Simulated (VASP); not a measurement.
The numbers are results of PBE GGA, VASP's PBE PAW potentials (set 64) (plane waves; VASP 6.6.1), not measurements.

Input for VASP

**INCAR**
```
ALGO=Normal
DIPOL=0.5 0.5 0.5
EDIFF=1E-6
ENCUT=450
GGA=PE
IDIPOL=3
ISMEAR=0
ISPIN=2
LASPH=T
LCHARG=F
LDIPOL=T
LMAXMIX=4
LORBIT=11
LREAL=Auto
LVHAR=T
LWAVE=F
MAGMOM=40*0.0250
NELM=100
NELMIN=4
NUPDOWN=1
PREC=Normal
SIGMA=0.05
SYMPREC=1E-4
SYSTEM=Ge(111) with 1 SiH3
```

File POSCAR:
```
Ge(111) with 1 SiH3
1
    8.1458700000     0.0000000000     0.0000000000
   -4.0729350000     7.0545300000     0.0000000000
    0.0000000000     0.0000000000    30.3779970000
Ge H Si
32 7 1
Direct
  0.0001936929   0.0000740093   0.2989026825
  0.1656776957   0.3327070590   0.3257750104
  0.1664584134   0.3332832549   0.4075247968
  0.3332064522   0.1663448125   0.4353010989
  0.3337869042   0.1664532548   0.5176919767
  0.0006494145   0.0014642850   0.5457447940
  0.9948229818   0.9982509056   0.6288980355
  0.1684770571   0.3339002405   0.6546523491
  0.0003369178   0.5000786412   0.2988722381
  0.1667219675   0.8333341159   0.3253298302
  0.1663166111   0.8329468894   0.4072743633
  0.3332295714   0.6668396028   0.4352028586
  0.3337329319   0.6674361529   0.5177474524
  0.0004928246   0.4988361646   0.5457785643
  0.9951787533   0.4964796862   0.6289472970
  0.1670670132   0.8334967155   0.6539531784
  0.5002104936   0.0001440837   0.2990081374
  0.6679262045   0.3333968494   0.3258001882
  0.6670774784   0.3328352687   0.4076586007
  0.8331849473   0.1666253364   0.4353147307
  0.8337358618   0.1667975138   0.5178819045
  0.5019713319   0.0010374279   0.5457287077
  0.5035978848   0.0025165704   0.6287181038
  0.6630821022   0.3337705803   0.6574947735
  0.5003127259   0.5000885906   0.3002702848
  0.6678963304   0.8345544415   0.3257953170
  0.6669407082   0.8341372492   0.4076454244
  0.8334666462   0.6666638718   0.4351992216
  0.8348002312   0.6674182114   0.5179928018
  0.4998237728   0.4998202336   0.5450123073
  0.5027722319   0.5016357661   0.6282648583
  0.6625276028   0.8301395078   0.6574862971
  0.0001056677   0.0000634383   0.2470864074
  0.0001587845   0.5000994246   0.2471151309
  0.5002682384   0.0001686345   0.2473331308
  0.5003344325   0.5001798926   0.2485388004
  0.0881968296   0.9525823328   0.7507754393
  0.0478987429   0.6360458694   0.7509023486
  0.3647642149   0.9122406352   0.7507655116
  0.1670573335   0.8336624797   0.7338620461
```

**KPOINTS**
```
Regular mesh
0
G
 4 4 1
0 0 0
```

POTCAR, in this order: Ge H Si (PBE.64 set). Program: vasp_std. Read from the step before: WAVECAR.

Output

### OSZICAR
```
       N       E                     dE             d eps       ncg     rms          rms(c)
DAV:   1    -0.168687949298E+03   -0.16869E+03   -0.27555E-04  5576   0.580E-02    0.162E-02
DAV:   2    -0.168687988308E+03   -0.39010E-04   -0.10435E-03  5224   0.123E-01    0.229E-02
DAV:   3    -0.168687915115E+03    0.73193E-04   -0.31514E-04  5072   0.695E-02    0.114E-02
DAV:   4    -0.168687919096E+03   -0.39808E-05   -0.25269E-05  4248   0.105E-02    0.128E-02
DAV:   5    -0.168687913370E+03    0.57259E-05   -0.15005E-05  3864   0.448E-03    0.118E-02
DAV:   6    -0.168687901090E+03    0.12280E-04   -0.81545E-05  4360   0.895E-03    0.112E-02
DAV:   7    -0.168687894303E+03    0.67870E-05   -0.62134E-05  4256   0.702E-03    0.115E-02
DAV:   8    -0.168687892629E+03    0.16736E-05   -0.42326E-06  2648   0.287E-03    0.102E-02
DAV:   9    -0.168687889770E+03    0.28588E-05   -0.20484E-05  3768   0.441E-03    0.645E-03
DAV:  10    -0.168687888941E+03    0.82966E-06   -0.88204E-06  2780   0.332E-03
   1 F= -.16868789E+03 E0= -.16867972E+03  d E =-.163296E-01  mag=     1.0000
```

### OUTCAR
```
------------------------ aborting loop because EDIFF is reached ----------------------------------------
  FORCE on cell =-STRESS in cart. coord.  units (eV):
  Direction    XX          YY          ZZ          XY          YZ          ZX
  --------------------------------------------------------------------------------------
  Total        2.3449137      2.5209842     -0.7156784     -0.1000735      0.0438353      0.0282785
  in kB        2.1521510      2.3137478     -0.6568463     -0.0918470      0.0402318      0.0259539
  external PRESSURE =       1.2696842 kB  Pullay stress =       0.0000000 kB
  volume of cell :     1745.68
      direct lattice vectors                 reciprocal lattice vectors
     8.145870000  0.000000000  0.000000000     0.122761596  0.070876444  0.000000000
    -4.072935000  7.054530000  0.000000000     0.000000000  0.141752888  0.000000000
     0.000000000  0.000000000 30.377997000     0.000000000  0.000000000  0.032918563
 POSITION                                       TOTAL-FORCE (eV/Angst)
 -----------------------------------------------------------------------------------
      0.00128      0.00052      9.08006         0.008869     -0.002838      0.020093
     -0.00551      2.34709      9.89639         0.018440      0.024045     -0.045055
     -0.00149      2.35116     12.37979        -0.001622     -0.015898      0.040566
      2.03674      1.17348     13.22358        -0.002375      0.025055     -0.014556
      2.04103      1.17425     15.72645        -0.009308     -0.029537      0.034659
     -0.00067      0.01033     16.57863        -0.024487      0.009379      0.018032
      4.03789      7.04219     19.10466        -0.014599     -0.044352     -0.011469
      0.01244      2.35551     19.88703        -0.027138     -0.006631     -0.154269
     -2.03404      3.52782      9.07914        -0.001597      0.008694      0.048512
     -2.03602      5.87878      9.88287         0.006578      0.000796     -0.035105
     -2.03775      5.87605     12.37218         0.013686      0.040642     -0.006165
     -0.00155      4.70424     13.22059         0.031967     -0.021345      0.044708
      0.00012      4.70845     15.72813        -0.015319     -0.009919     -0.001238
     -2.02771      3.51905     16.57966         0.000551     -0.007615      0.017557
      6.08447      3.50243     19.10616        -0.027219      0.012224     -0.009352
     -2.03387      5.87993     19.86579        -0.024844     -0.003057      0.059931
      4.07406      0.00102      9.08327         0.011403      0.008708      0.026808
      4.08294      2.35196      9.89716        -0.017388     -0.020284     -0.039239
      4.07831      2.34800     12.38385        -0.040923      0.011599      0.011332
      6.10836      1.17546     13.22399         0.063290      0.023929      0.072036
      6.11215      1.17668     15.73221         0.016723      0.005827     -0.058533
      4.08477      0.00732     16.57815        -0.000422      0.004012      0.006806
      4.09199      0.01775     19.09920        -0.000151     -0.017406     -0.048953
      4.04195      2.35459     19.97337         0.077374     -0.056068      0.045791
      2.03865      3.52789      9.12161         0.000935      0.004918     -0.085608
      2.04151      5.88739      9.89701        -0.030609     -0.013716     -0.036555
      2.03543      5.88445     12.38345         0.008973     -0.030261      0.011313
      4.07403      4.70300     13.22048        -0.035177     -0.005835      0.085057
      4.08182      4.70832     15.73558         0.006430     -0.006551     -0.023747
      2.03576      3.52600     16.55638         0.024831      0.040060     -0.056704
      2.05239      3.53880     19.08543        -0.022867      0.003885     -0.009084
      2.01576      5.85624     19.97312         0.018717      0.071035      0.040415
      0.00060      0.00045      7.50599        -0.010256      0.003271      0.057850
     -2.03558      3.52797      7.50686        -0.002193     -0.010249      0.032863
      4.07443      0.00119      7.51349         0.006450      0.004663     -0.003233
      2.03846      3.52853      7.55011         0.001767      0.000665      0.016801
     -3.16137      6.72002     22.80705         0.004416      0.006381     -0.008445
     -2.20040      4.48700     22.81091        -0.002401      0.007458     -0.015058
     -0.74417      6.43543     22.80675         0.003412      0.001245     -0.007506
     -2.03463      5.88110     22.29326        -0.013917     -0.016929     -0.021260
 -----------------------------------------------------------------------------------
    total drift:                                0.050173     -0.000393      0.064037
  FREE ENERGIE OF THE ION-ELECTRON SYSTEM (eV)
  ---------------------------------------------------
  free  energy   TOTEN  =      -168.6878889408 eV

  energy  without entropy=     -168.6715592963  energy(sigma->0) =     -168.67972412

 total charge

# of ion       s       p       d       tot
------------------------------------------
    1        1.113   1.277   0.067   2.456
    2        1.126   1.230   0.054   2.411
    3        1.134   1.210   0.054   2.398
    4        1.140   1.193   0.054   2.387
    5        1.145   1.195   0.053   2.393
    6        1.149   1.175   0.054   2.378
    7        1.142   1.185   0.053   2.381
    8        1.192   1.084   0.040   2.316
    9        1.113   1.277   0.067   2.456
   10        1.127   1.229   0.054   2.409
   11        1.135   1.206   0.054   2.396
   12        1.140   1.194   0.054   2.388
   13        1.145   1.194   0.052   2.391
   14        1.149   1.175   0.054   2.377
   15        1.142   1.185   0.053   2.381
   16        1.119   1.251   0.053   2.423
   17        1.113   1.276   0.067   2.456
   18        1.126   1.230   0.054   2.410
   19        1.134   1.211   0.054   2.399
   20        1.136   1.201   0.054   2.392
   21        1.136   1.206   0.053   2.396
   22        1.149   1.174   0.055   2.377
   23        1.142   1.186   0.054   2.382
   24        1.201   1.082   0.040   2.323
   25        1.112   1.280   0.067   2.459
   26        1.126   1.230   0.054   2.410
   27        1.134   1.211   0.054   2.398
   28        1.140   1.192   0.053   2.386
   29        1.146   1.188   0.052   2.385
   30        1.153   1.163   0.055   2.371
   31        1.144   1.190   0.055   2.388
   32        1.201   1.081   0.040   2.322
   33        0.526   0.011   0.000   0.536
   34        0.526   0.011   0.000   0.537
   35        0.527   0.011   0.000   0.538
   36        0.527   0.011   0.000   0.538
   37        0.567   0.013   0.000   0.580
   38        0.567   0.013   0.000   0.580
   39        0.567   0.013   0.000   0.580
   40        0.733   0.992   0.000   1.725
--------------------------------------------------
tot         41.043  39.434   1.732  82.209

 magnetization (x)
...
```
(Selected blocks of OUTCAR.)

This is a single-point run at fixed atoms. Its electronic loop converged, but forces of up to 0.16 eV/Å remain, so the slab is not fully relaxed. The total moment was held at 1 μB by NUPDOWN, so it is an input and not a result.

The cell is a thin slab with vacuum, built from Ge (diamond).
